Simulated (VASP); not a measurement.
All values below come from r2SCAN meta-GGA, VASP's PBE PAW potentials (set 64) (plane waves; VASP 6.6.1).

Gaps are without spin-orbit coupling.

Q: Order these relaxed crystals by band gap, smallest first: Tl3VSe4, I-43m (217); TlGaSe2, I4/mcm (140); Mg2ZnO3, P-3m1 (164); CeO2, Fm-3m (225).

A: TlGaSe2, I4/mcm (140) (0.84 eV), Tl3VSe4, I-43m (217) (1.82 eV), CeO2, Fm-3m (225) (2.17 eV), Mg2ZnO3, P-3m1 (164) (3.89 eV)
